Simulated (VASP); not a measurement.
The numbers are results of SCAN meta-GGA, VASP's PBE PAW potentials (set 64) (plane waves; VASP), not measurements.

VASP input:

### KPOINTS
```
Automatic mesh
0
Gamma
8 8 2
0 0 0
```

INCAR:
```
! general
SYSTEM  = MoS2
PREC    = Accurate
ENCUT   = 520
LREAL   = .FALSE.   ! projection in real space or not
LASPH   = .TRUE.   ! aspherical one-centre terms

! electronic loop
EDIFF   = 1E-7   ! SCF stop (eV)
NELM    = 100   ! most electronic steps
ALGO    = Normal
LMAXMIX = 4   ! l cut-off of mixed one-centre charges
LMIXTAU = .TRUE.

! smearing
ISMEAR  = 0
SIGMA   = 0.05

! functional
METAGGA = SCAN

! ions
IBRION  = 2   ! conjugate gradients
NSW     = 30   ! most ionic steps
ISIF    = 4
EDIFFG  = -0.01   ! ionic stop

! output
LWAVE   = .FALSE.
LCHARG  = .FALSE.
```

### POSCAR
```
MoS2
1.0
  1.6179465778  -2.8023653918   0.0000000000
  1.6179465778   2.8023653918   0.0000000000
  0.0000000000   0.0000000000  13.0804307189
Mo S
2 4
direct
  0.3333330000   0.6666670000   0.2500000000
  0.6666670000   0.3333330000   0.7500000000
  0.3333330000   0.6666670000   0.8709908016
  0.6666670000   0.3333330000   0.3709908016
  0.6666670000   0.3333330000   0.1290091984
  0.3333330000   0.6666670000   0.6290091984
```

POTCAR, in this order: Mo_sv S (PBE.64 set). Program: vasp_std.

What VASP printed:

**OSZICAR**
```
...
DAV:   8    -0.113894988222E+03    0.24097E-03   -0.41236E-04  1580   0.132E-01    0.446E-02
DAV:   9    -0.113894201633E+03    0.78659E-03   -0.39906E-03  1261   0.538E-01    0.201E-02
DAV:  10    -0.113894324365E+03   -0.12273E-03   -0.41426E-04  1282   0.210E-01    0.106E-02
DAV:  11    -0.113894213794E+03    0.11057E-03   -0.71065E-04  1261   0.282E-01    0.650E-03
DAV:  12    -0.113894245691E+03   -0.31898E-04   -0.56366E-04  1254   0.235E-01    0.485E-03
DAV:  13    -0.113894199959E+03    0.45733E-04   -0.54683E-04  1254   0.201E-01    0.379E-03
DAV:  14    -0.113894175679E+03    0.24279E-04   -0.13411E-04  1268   0.920E-02    0.215E-03
DAV:  15    -0.113894177359E+03   -0.16798E-05   -0.23213E-06  1436   0.148E-02    0.134E-03
DAV:  16    -0.113894176089E+03    0.12706E-05   -0.14221E-06  1193   0.110E-02    0.405E-04
DAV:  17    -0.113894176779E+03   -0.69033E-06   -0.15810E-06  1275   0.112E-02    0.249E-04
DAV:  18    -0.113894176507E+03    0.27221E-06   -0.79509E-09   746   0.744E-04    0.210E-04
DAV:  19    -0.113894176470E+03    0.37101E-07   -0.12890E-08   683   0.988E-04
   4 F= -.11389418E+03 E0= -.11389418E+03  d E =-.482201E-01
       N       E                     dE             d eps       ncg     rms          rms(c)
DAV:   1    -0.114118677393E+03   -0.22450E+00   -0.15514E+01  1240   0.251E+01    0.457E+00
DAV:   2    -0.113936330481E+03    0.18235E+00   -0.10946E+00  1373   0.649E+00    0.202E+00
DAV:   3    -0.113924220942E+03    0.12110E-01   -0.11428E-01  1392   0.268E+00    0.106E+00
DAV:   4    -0.113912489798E+03    0.11731E-01   -0.98831E-02  1345   0.233E+00    0.466E-01
DAV:   5    -0.113908353723E+03    0.41361E-02   -0.35592E-02  1268   0.194E+00    0.215E-01
DAV:   6    -0.113916689781E+03   -0.83361E-02   -0.29153E-02  1240   0.164E+00    0.108E-01
DAV:   7    -0.113914515852E+03    0.21739E-02   -0.30287E-02  1240   0.154E+00    0.645E-02
DAV:   8    -0.113914486470E+03    0.29383E-04   -0.49650E-04  1604   0.142E-01    0.557E-02
DAV:   9    -0.113913463084E+03    0.10234E-02   -0.69435E-03  1247   0.694E-01    0.243E-02
DAV:  10    -0.113913574954E+03   -0.11187E-03   -0.10652E-03  1254   0.350E-01    0.167E-02
DAV:  11    -0.113913410847E+03    0.16411E-03   -0.88060E-04  1240   0.329E-01    0.533E-03
DAV:  12    -0.113913405775E+03    0.50724E-05   -0.11315E-03  1240   0.300E-01    0.636E-03
DAV:  13    -0.113913364529E+03    0.41246E-04   -0.71057E-04  1240   0.224E-01    0.476E-03
DAV:  14    -0.113913329016E+03    0.35512E-04   -0.67802E-05  1282   0.655E-02    0.307E-03
DAV:  15    -0.113913333924E+03   -0.49072E-05   -0.28361E-06  1408   0.169E-02    0.169E-03
DAV:  16    -0.113913329112E+03    0.48117E-05   -0.57066E-06  1275   0.220E-02    0.272E-04
DAV:  17    -0.113913330767E+03   -0.16549E-05   -0.26057E-07  1204   0.404E-03    0.360E-04
DAV:  18    -0.113913330310E+03    0.45656E-06   -0.25790E-07  1084   0.406E-03    0.198E-04
DAV:  19    -0.113913330567E+03   -0.25681E-06   -0.43755E-08   711   0.191E-03    0.142E-04
DAV:  20    -0.113913330513E+03    0.54251E-07   -0.98970E-09   697   0.981E-04
   5 F= -.11391333E+03 E0= -.11391333E+03  d E =-.673741E-01
       N       E                     dE             d eps       ncg     rms          rms(c)
DAV:   1    -0.113914596373E+03   -0.12658E-02   -0.84583E-02  1240   0.185E+00    0.301E-01
DAV:   2    -0.113913585810E+03    0.10106E-02   -0.57186E-03  1340   0.472E-01    0.141E-01
DAV:   3    -0.113913537551E+03    0.48259E-04   -0.84841E-04  1270   0.243E-01    0.742E-02
DAV:   4    -0.113913786853E+03   -0.24930E-03   -0.30541E-03  1240   0.429E-01    0.313E-02
DAV:   5    -0.113913596054E+03    0.19080E-03   -0.37680E-03  1240   0.482E-01    0.200E-02
DAV:   6    -0.113913437505E+03    0.15855E-03   -0.92293E-04  1240   0.228E-01    0.711E-03
DAV:   7    -0.113913432532E+03    0.49731E-05   -0.80932E-05  1331   0.828E-02    0.456E-03
DAV:   8    -0.113913433315E+03   -0.78239E-06   -0.53270E-05  1247   0.774E-02    0.249E-03
DAV:   9    -0.113913433321E+03   -0.60063E-08   -0.32289E-05  1254   0.577E-02    0.170E-03
DAV:  10    -0.113913431743E+03    0.15781E-05   -0.16639E-05  1254   0.412E-02    0.819E-04
DAV:  11    -0.113913431605E+03    0.13708E-06   -0.12101E-05  1240   0.338E-02    0.392E-04
DAV:  12    -0.113913431367E+03    0.23888E-06   -0.92642E-07  1262   0.908E-03    0.307E-04
DAV:  13    -0.113913430970E+03    0.39708E-06   -0.20270E-07   974   0.397E-03    0.114E-04
DAV:  14    -0.113913430896E+03    0.73440E-07   -0.18612E-07   966   0.444E-03
   6 F= -.11391343E+03 E0= -.11391343E+03  d E =-.674745E-01
       N       E                     dE             d eps       ncg     rms          rms(c)
DAV:   1    -0.113913661400E+03   -0.23043E-03   -0.18946E-02  1240   0.874E-01    0.144E-01
DAV:   2    -0.113913412626E+03    0.24877E-03   -0.12852E-03  1340   0.224E-01    0.669E-02
DAV:   3    -0.113913433355E+03   -0.20729E-04   -0.19155E-04  1270   0.116E-01    0.353E-02
DAV:   4    -0.113913486236E+03   -0.52882E-04   -0.67021E-04  1240   0.197E-01    0.150E-02
DAV:   5    -0.113913462164E+03    0.24073E-04   -0.90402E-04  1240   0.235E-01    0.968E-03
DAV:   6    -0.113913417173E+03    0.44991E-04   -0.25077E-04  1240   0.122E-01    0.349E-03
DAV:   7    -0.113913414541E+03    0.26317E-05   -0.20726E-05  1324   0.439E-02    0.236E-03
DAV:   8    -0.113913417447E+03   -0.29060E-05   -0.16696E-05  1247   0.440E-02    0.127E-03
DAV:   9    -0.113913413929E+03    0.35186E-05   -0.86107E-06  1254   0.293E-02    0.913E-04
DAV:  10    -0.113913415447E+03   -0.15186E-05   -0.36374E-06  1268   0.193E-02    0.420E-04
DAV:  11    -0.113913414135E+03    0.13120E-05   -0.32499E-06  1240   0.176E-02    0.181E-04
DAV:  12    -0.113913414037E+03    0.98030E-07   -0.23514E-07  1124   0.457E-03
   7 F= -.11391341E+03 E0= -.11391341E+03  d E =-.674576E-01
       N       E                     dE             d eps       ncg     rms          rms(c)
DAV:   1    -0.113913286490E+03    0.12765E-03   -0.38663E-02  1261   0.927E-01    0.200E-01
DAV:   2    -0.113913396595E+03   -0.11011E-03   -0.20618E-03  1523   0.233E-01    0.778E-02
DAV:   3    -0.113913490850E+03   -0.94255E-04   -0.32798E-04  1433   0.133E-01    0.612E-02
DAV:   4    -0.113913479540E+03    0.11309E-04   -0.63631E-05  1614   0.503E-02    0.271E-02
DAV:   5    -0.113913479556E+03   -0.16114E-07   -0.14326E-05  1427   0.268E-02    0.333E-03
DAV:   6    -0.113913481801E+03   -0.22445E-05   -0.47799E-06  1324   0.224E-02    0.344E-03
DAV:   7    -0.113913482317E+03   -0.51586E-06   -0.43432E-06  1282   0.228E-02    0.912E-04
DAV:   8    -0.113913481419E+03    0.89759E-06   -0.48901E-06  1254   0.222E-02    0.824E-04
DAV:   9    -0.113913482205E+03   -0.78558E-06   -0.69041E-06  1240   0.240E-02    0.429E-04
DAV:  10    -0.113913481300E+03    0.90495E-06   -0.19659E-06  1268   0.122E-02    0.141E-04
DAV:  11    -0.113913481006E+03    0.29361E-06   -0.11613E-07  1046   0.343E-03    0.110E-04
DAV:  12    -0.113913481099E+03   -0.92950E-07   -0.41705E-08   690   0.186E-03
   8 F= -.11391348E+03 E0= -.11391348E+03  d E =-.670618E-04
       N       E                     dE             d eps       ncg     rms          rms(c)
DAV:   1    -0.113913504890E+03   -0.23884E-04   -0.71163E-03  1261   0.397E-01    0.869E-02
DAV:   2    -0.113913540710E+03   -0.35819E-04   -0.37890E-04  1530   0.999E-02    0.333E-02
DAV:   3    -0.113913549755E+03   -0.90450E-05   -0.61389E-05  1387   0.574E-02    0.262E-02
DAV:   4    -0.113913553120E+03   -0.33656E-05   -0.12790E-05  1577   0.240E-02    0.113E-02
DAV:   5    -0.113913552759E+03    0.36060E-06   -0.46081E-06  1342   0.161E-02    0.147E-03
DAV:   6    -0.113913553358E+03   -0.59833E-06   -0.29895E-06  1310   0.162E-02    0.149E-03
DAV:   7    -0.113913553413E+03   -0.55202E-07   -0.39532E-06  1247   0.185E-02    0.516E-04
DAV:   8    -0.113913553348E+03    0.65214E-07   -0.24664E-06  1240   0.139E-02    0.364E-04
DAV:   9    -0.113913553445E+03   -0.97248E-07   -0.23237E-07  1036   0.391E-03
   9 F= -.11391355E+03 E0= -.11391355E+03  d E =-.139408E-03
```

### OUTCAR
```
------------------------ aborting loop because EDIFF is reached ----------------------------------------
  FORCE on cell =-STRESS in cart. coord.  units (eV):
  Direction    XX          YY          ZZ          XY          YZ          ZX
  --------------------------------------------------------------------------------------
  Total       -0.4712492     -0.4712491     -0.5246800     -0.0000000      0.0000000      0.0000000
  in kB       -6.3653197     -6.3653188     -7.0870268     -0.0000000      0.0000000      0.0000000
  external PRESSURE =      -6.6058884 kB  Pullay stress =       0.0000000 kB
  volume of cell :      118.62
      direct lattice vectors                 reciprocal lattice vectors
     1.589961253 -2.753893476  0.000000000     0.314473072 -0.181561126 -0.000000000
     1.589961253  2.753893476 -0.000000000     0.314473072  0.181561126 -0.000000000
     0.000000000 -0.000000000 13.544946864     0.000000000  0.000000000  0.073828270
 POSITION                                       TOTAL-FORCE (eV/Angst)
 -----------------------------------------------------------------------------------
      1.58996      0.91797      3.38624        -0.000000      0.000000      0.000000
      1.58996     -0.91797     10.15871         0.000000      0.000000      0.000000
      1.58996      0.91797     11.71072         0.000000     -0.000000      0.003563
      1.58996     -0.91797      4.93825         0.000000      0.000000      0.003563
      1.58996     -0.91797      1.83422         0.000000      0.000000     -0.003563
      1.58996      0.91797      8.60670        -0.000000     -0.000000     -0.003563
 -----------------------------------------------------------------------------------
    total drift:                               -0.000232      0.001647     -0.000030
  FREE ENERGIE OF THE ION-ELECTRON SYSTEM (eV)
  ---------------------------------------------------
  free  energy   TOTEN  =      -113.9135534451 eV

  energy  without entropy=     -113.9135534451  energy(sigma->0) =     -113.91355345

 reached required accuracy - stopping structural energy minimisation
```
(Selected blocks of OUTCAR.)

**CONTCAR**
```
MoS2
   1.00000000000000
     1.5899612529539344   -2.7538934757604028    0.0000000000000000
     1.5899612529539344    2.7538934757604028   -0.0000000000000000
     0.0000000000000000   -0.0000000000000000   13.5449468640674020
  Mo              S
     2     4
Direct
     0.3333330000000032    0.6666669999999968    0.2500000000000000
     0.6666669999999968    0.3333330000000032    0.7500000000000000
     0.3333330000000032    0.6666669999999968    0.8645825470568147
     0.6666669999999968    0.3333330000000032    0.3645825470568148
     0.6666669999999968    0.3333330000000032    0.1354174529431854
     0.3333330000000032    0.6666669999999968    0.6354174529431853
```

### OUTCAR
```
 val. band max:        5.8172008454   @ k =   0.0000   0.0000   0.0000

 cond. band min:       7.3244023104   @ k =   0.3750   0.2500   0.0000


 Fermi energy:         6.0989182995

 k-point     1 :       0.0000    0.0000    0.0000
  band No.  band energies     occupation
      1     -57.5511      2.00000
      2     -57.5511      2.00000
      3     -30.8700      2.00000
      4     -30.8700      2.00000
      5     -30.6608      2.00000
      6     -30.6608      2.00000
      7     -30.6607      2.00000
      8     -30.6607      2.00000
      9      -9.4584      2.00000
     10      -9.3842      2.00000
     11      -8.0753      2.00000
     12      -7.9443      2.00000
     13      -0.7385      2.00000
     14      -0.3001      2.00000
     15       2.5785      2.00000
     16       2.5786      2.00000
     17       2.5815      2.00000
     18       2.5816      2.00000
     19       2.9712      2.00000
     20       3.7494      2.00000
     21       3.7495      2.00000
     22       3.7597      2.00000
     23       3.7598      2.00000
     24       4.1848      2.00000
     25       5.0982      2.00000
     26       5.8172      2.00000
     27       8.3659      0.00000
     28       8.3659      0.00000
     29       8.3731      0.00000
     30       8.3731      0.00000
     31       8.5810      0.00000

 k-point     2 :       0.1250    0.0000    0.0000
  band No.  band energies     occupation
      1     -57.5450      2.00000
      2     -57.5450      2.00000
      3     -30.8579      2.00000
      4     -30.8579      2.00000
      5     -30.7215      2.00000
      6     -30.7215      2.00000
      7     -30.6745      2.00000
      8     -30.6745      2.00000
      9      -9.2198      2.00000
     10      -9.1469      2.00000
     11      -7.9776      2.00000
     12      -7.8562      2.00000
     13      -0.4715      2.00000
     14      -0.0389      2.00000
     15       2.0879      2.00000
     16       2.0974      2.00000
     17       2.3805      2.00000
...
```

The compound is MoS2 in the 2H layered structure. This cell is one point of a volume scan, at 1.06 of the reference volume. Symmetry was kept, so distortions that lower it aren't found. The band edges are the extremes on the 8 × 8 × 2 mesh, which misses the K point (1/3, 1/3, 0). The conduction band minimum printed near K is therefore no converged band edge, and the gap read from it can be too wide.
